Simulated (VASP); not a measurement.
OSZICAR of a VASP run on VBr2 (space group P-3m1):

**OSZICAR**
```
...
 Linear response to external field, progress :
  Direction:   2
       N       E                     dE             d eps       ncg     rms          rms(c)
RMM:   1    -0.115114707531E+01   -0.11511E+01   -0.53290E+00 41620   0.921E+00
RMM:   2    -0.130045743125E+01   -0.14931E+00    0.24127E-01 29984   0.175E+00    0.191E+00
RMM:   3    -0.129402848351E+01    0.64289E-02   -0.10767E-01 30512   0.175E+00    0.953E-01
RMM:   4    -0.129694675428E+01   -0.29183E-02   -0.69409E-02 32089   0.139E+00    0.313E-01
RMM:   5    -0.130882936573E+01   -0.11883E-01   -0.39346E-03 33623   0.452E-01    0.144E-01
RMM:   6    -0.131440621821E+01   -0.55769E-02   -0.76776E-04 36077   0.194E-01    0.564E-02
RMM:   7    -0.131573179207E+01   -0.13256E-02   -0.15141E-04 35627   0.627E-02    0.159E-02
RMM:   8    -0.131564221834E+01    0.89574E-04   -0.25869E-05 37200   0.159E-02    0.786E-03
RMM:   9    -0.131572148696E+01   -0.79269E-04   -0.73181E-07 35546   0.963E-03    0.342E-03
RMM:  10    -0.131582415208E+01   -0.10267E-03   -0.24383E-06 35022   0.382E-03    0.672E-04
RMM:  11    -0.131583008971E+01   -0.59376E-05   -0.11117E-06 37945   0.121E-03    0.308E-04
RMM:  12    -0.131583267060E+01   -0.25809E-05   -0.84196E-07 37649   0.547E-04    0.159E-04
RMM:  13    -0.131583321429E+01   -0.54369E-06   -0.10476E-06 38050   0.308E-04    0.413E-05
RMM:  14    -0.131583329720E+01   -0.82908E-07   -0.87015E-07 35062   0.211E-04    0.354E-05
RMM:  15    -0.131583328192E+01    0.15276E-07   -0.10716E-06 27241   0.159E-04    0.173E-05
RMM:  16    -0.131583324270E+01    0.39220E-07   -0.89271E-07 27963   0.160E-04    0.470E-06
 Linear response to external field, progress :
  Direction:   3
       N       E                     dE             d eps       ncg     rms          rms(c)
RMM:   1    -0.873353628021E+00   -0.87335E+00   -0.33928E+00 16086   0.880E+00
RMM:   2    -0.995456935368E+00   -0.12210E+00    0.14558E-01 12794   0.147E+00    0.252E+00
RMM:   3    -0.861337294759E+00    0.13412E+00   -0.24565E-01 12538   0.214E+00    0.133E+00
RMM:   4    -0.851208977498E+00    0.10128E-01   -0.14451E-01 13224   0.149E+00    0.654E-01
RMM:   5    -0.856796750164E+00   -0.55878E-02   -0.92743E-03 13529   0.472E-01    0.363E-01
RMM:   6    -0.864148577369E+00   -0.73518E-02   -0.43317E-03 13394   0.330E-01    0.896E-02
RMM:   7    -0.863814877020E+00    0.33370E-03   -0.40701E-04 14515   0.943E-02    0.403E-02
RMM:   8    -0.864233467605E+00   -0.41859E-03   -0.92887E-05 14296   0.538E-02    0.224E-02
RMM:   9    -0.864720423689E+00   -0.48696E-03   -0.38694E-05 13577   0.240E-02    0.541E-03
RMM:  10    -0.864773377847E+00   -0.52954E-04   -0.15411E-05 14503   0.848E-03    0.495E-03
RMM:  11    -0.864823743587E+00   -0.50366E-04   -0.26005E-06 13512   0.457E-03    0.131E-03
RMM:  12    -0.864842464565E+00   -0.18721E-04    0.84912E-07 14975   0.165E-03    0.421E-04
RMM:  13    -0.864845361252E+00   -0.28967E-05    0.10842E-06 14921   0.561E-04    0.239E-04
RMM:  14    -0.864846485669E+00   -0.11244E-05    0.55668E-07 13403   0.350E-04    0.809E-05
RMM:  15    -0.864846330418E+00    0.15525E-06    0.49336E-07 12217   0.172E-04    0.428E-05
RMM:  16    -0.864846223854E+00    0.10656E-06    0.91194E-08  7819   0.129E-04    0.195E-05
RMM:  17    -0.864846253863E+00   -0.30009E-07    0.44848E-07  6652   0.125E-04    0.456E-06
 Linear response DOF=           4
 Linear response progress:
  Degree of freedom:   1/  4
       N       E                     dE             d eps       ncg     rms          rms(c)
RMM:   1    -0.107516332666E+01   -0.10752E+01   -0.18076E+01 21260   0.758E+01
RMM:   2    -0.947749729118E+00    0.12741E+00   -0.29162E-01 29924   0.444E+00    0.667E-01
RMM:   3    -0.946898153248E+00    0.85158E-03   -0.28284E-02 32688   0.108E+00    0.301E-01
RMM:   4    -0.948313025461E+00   -0.14149E-02   -0.11956E-03 34584   0.242E-01    0.111E-01
RMM:   5    -0.948550326101E+00   -0.23730E-03   -0.11655E-04 35476   0.835E-02    0.464E-02
RMM:   6    -0.948427927067E+00    0.12240E-03   -0.18706E-05 37317   0.327E-02    0.763E-03
RMM:   7    -0.948446819183E+00   -0.18892E-04   -0.36561E-06 38764   0.986E-03    0.261E-03
RMM:   8    -0.948438249605E+00    0.85696E-05   -0.71534E-07 37937   0.519E-03    0.107E-03
RMM:   9    -0.948434368859E+00    0.38807E-05   -0.46770E-07 38601   0.200E-03    0.402E-04
RMM:  10    -0.948436787962E+00   -0.24191E-05   -0.18461E-07 39040   0.794E-04    0.168E-04
RMM:  11    -0.948437521487E+00   -0.73352E-06   -0.14251E-07 39192   0.419E-04    0.479E-05
RMM:  12    -0.948437505338E+00    0.16148E-07   -0.79350E-08 42911   0.205E-04    0.143E-05
RMM:  13    -0.948437471167E+00    0.34172E-07   -0.77654E-08 45024   0.125E-04    0.739E-06
RMM:  14    -0.948437448024E+00    0.23143E-07   -0.54799E-08 45505   0.884E-05    0.317E-06
RMM:  15    -0.948437441687E+00    0.63363E-08   -0.45600E-08 46268   0.673E-05    0.132E-06
 Linear response progress:
  Degree of freedom:   2/  4
       N       E                     dE             d eps       ncg     rms          rms(c)
RMM:   1    -0.112397278743E+01   -0.11240E+01   -0.18302E+01  8596   0.757E+01
RMM:   2    -0.997561329614E+00    0.12641E+00   -0.29622E-01 12230   0.411E+00    0.675E-01
RMM:   3    -0.996689926908E+00    0.87140E-03   -0.28371E-02 12546   0.101E+00    0.302E-01
RMM:   4    -0.998275645971E+00   -0.15857E-02   -0.12564E-03 13525   0.234E-01    0.113E-01
RMM:   5    -0.998698164110E+00   -0.42252E-03   -0.12229E-04 14297   0.752E-02    0.485E-02
RMM:   6    -0.998688386646E+00    0.97775E-05   -0.20000E-05 14614   0.315E-02    0.115E-02
RMM:   7    -0.998756137343E+00   -0.67751E-04   -0.29974E-06 14752   0.100E-02    0.244E-03
RMM:   8    -0.998756863202E+00   -0.72586E-06   -0.23007E-06 15069   0.444E-03    0.116E-03
RMM:   9    -0.998753732800E+00    0.31304E-05   -0.72144E-08 15103   0.193E-03    0.464E-04
RMM:  10    -0.998754561932E+00   -0.82913E-06    0.80848E-08 15944   0.825E-04    0.196E-04
RMM:  11    -0.998753984825E+00    0.57711E-06    0.57430E-08 15574   0.452E-04    0.730E-05
RMM:  12    -0.998753794534E+00    0.19029E-06    0.75885E-08 16245   0.247E-04    0.261E-05
RMM:  13    -0.998753642213E+00    0.15232E-06    0.75320E-08 15998   0.143E-04    0.103E-05
RMM:  14    -0.998753503144E+00    0.13907E-06    0.38068E-08 15972   0.977E-05    0.514E-06
RMM:  15    -0.998753455204E+00    0.47941E-07    0.28095E-08 15711   0.731E-05    0.258E-06
RMM:  16    -0.998753447952E+00    0.72518E-08    0.34237E-08 15908   0.570E-05    0.149E-06
 Linear response progress:
  Degree of freedom:   3/  4
       N       E                     dE             d eps       ncg     rms          rms(c)
RMM:   1    -0.136930909673E+00   -0.13693E+00    0.40788E-02 86808   0.193E+00
RMM:   2    -0.132516722854E+00    0.44142E-02   -0.10594E-02 58033   0.589E-01    0.104E-01
RMM:   3    -0.132834248847E+00   -0.31753E-03   -0.12159E-03 64116   0.141E-01    0.570E-02
RMM:   4    -0.133080313938E+00   -0.24607E-03   -0.14492E-04 64766   0.587E-02    0.216E-02
RMM:   5    -0.133177331155E+00   -0.97017E-04   -0.19331E-05 66875   0.245E-02    0.714E-03
RMM:   6    -0.133172969348E+00    0.43618E-05   -0.20494E-06 70646   0.716E-03    0.357E-03
RMM:   7    -0.133163315004E+00    0.96543E-05   -0.22307E-06 65087   0.321E-03    0.101E-03
RMM:   8    -0.133163971328E+00   -0.65632E-06   -0.21358E-06 68681   0.117E-03    0.299E-04
RMM:   9    -0.133165669979E+00   -0.16987E-05   -0.84625E-07 68511   0.446E-04    0.189E-04
RMM:  10    -0.133167262060E+00   -0.15921E-05    0.48115E-07 62928   0.288E-04    0.522E-05
RMM:  11    -0.133167198590E+00    0.63470E-07    0.52401E-08 78015   0.102E-04    0.196E-05
RMM:  12    -0.133167186346E+00    0.12244E-07   -0.11378E-09 85421   0.547E-05    0.905E-06
RMM:  13    -0.133167201905E+00   -0.15559E-07   -0.13393E-08 85089   0.459E-05    0.261E-06
RMM:  14    -0.133167214136E+00   -0.12231E-07   -0.35272E-08 87472   0.422E-05    0.100E-06
RMM:  15    -0.133167215616E+00   -0.14796E-08   -0.23532E-09 82351   0.407E-05    0.508E-07
 Linear response progress:
  Degree of freedom:   4/  4
       N       E                     dE             d eps       ncg     rms          rms(c)
RMM:   1    -0.162729329778E+00   -0.16273E+00    0.60829E-02 18845   0.189E+00
RMM:   2    -0.159618727634E+00    0.31106E-02   -0.89577E-03 12890   0.538E-01    0.167E-01
RMM:   3    -0.159771705465E+00   -0.15298E-03   -0.89304E-04 12687   0.156E-01    0.103E-01
RMM:   4    -0.159887284829E+00   -0.11558E-03   -0.13150E-04 12372   0.813E-02    0.426E-02
RMM:   5    -0.159967135783E+00   -0.79851E-04   -0.43136E-05 13775   0.303E-02    0.136E-02
RMM:   6    -0.159975633751E+00   -0.84980E-05   -0.58301E-06 14219   0.118E-02    0.544E-03
RMM:   7    -0.159976476204E+00   -0.84245E-06   -0.39833E-06 14509   0.515E-03    0.213E-03
RMM:   8    -0.159976966089E+00   -0.48989E-06   -0.15953E-07 14071   0.160E-03    0.913E-04
RMM:   9    -0.159977579237E+00   -0.61315E-06    0.34713E-07 14723   0.775E-04    0.411E-04
RMM:  10    -0.159978092715E+00   -0.51348E-06    0.13509E-07 14753   0.346E-04    0.115E-04
RMM:  11    -0.159978087485E+00    0.52294E-08   -0.31556E-09 14391   0.145E-04    0.452E-05
 Linear response finished
```

Question: Which electronic solver shows in the log?

Answer: The lines are labelled RMM, but they belong to the linear-response part, where VASP prints this label under ALGO = Normal too. The INCAR had ALGO = Normal, so the label here doesn't mean ALGO = Fast or VeryFast.

Question: Did the linear-response loops converge, and is their E column the crystal's total energy?

Answer: They converged: each loop shown ended well before the limit of NELM steps, and the log closes with "Linear response finished". E is the energy of the response to a field or displacement, not the total energy. The run had EDIFF = 1E-8, NELM = 100 (LDA (Ceperley-Alder, Perdew-Zunger), plane waves, VASP's LDA PAW potentials (set 64)).  The run has a spin-polarised start. Other spin orders were not tried in this run.

The structure comes from a computed database's VBr2 entry (P-3m1); how it stands against other phases isn't given here. It was relaxed first, which changed the volume by -15 %.
